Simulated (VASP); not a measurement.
```xyz
12
Lattice="4.0195 0.0000 0.0000 0.0000 5.6844 0.0000 0.0000 0.0000 27.1767" Properties=species:S:1:pos:R:3 pbc="T T T"
Na     0.0000     0.0000     8.7392
Na     2.0097     2.8422    10.4450
Na     0.0000     0.0000    12.6248
Na     2.0097     2.8422    14.5519
Na     0.0000     0.0000    16.7317
Na     2.0097     2.8422    18.4375
Cl     2.0097     0.0000    10.5606
Cl     0.0000     2.8422     8.5375
Cl     2.0097     0.0000    14.6158
Cl     0.0000     2.8422    12.5608
Cl     2.0097     0.0000    18.6392
Cl     0.0000     2.8422    16.6160
```

All values below come from PBE GGA, VASP's PBE PAW potentials (set 64) (plane waves; VASP). Run with PREC = Normal, 400 eV cut-off, 5×4×1 Γ-centred mesh, Gaussian smearing of 0.050 eV, potentials Na_pv Cl.

Problem. What does the run give for the energy per atom (σ→0), band gap (on the k-mesh) with the smallest direct gap where there is one?

Solution. 
- band gap (on the k-mesh): 4.29 eV
- smallest direct gap (on the k-mesh): 4.29 eV
- energy per atom (σ→0): -3.313 eV/atom

The absolute energy has meaning only against runs of the same code, potentials and settings.

The cell is a thin slab with vacuum, built from NaCl (rock salt): (110) face.
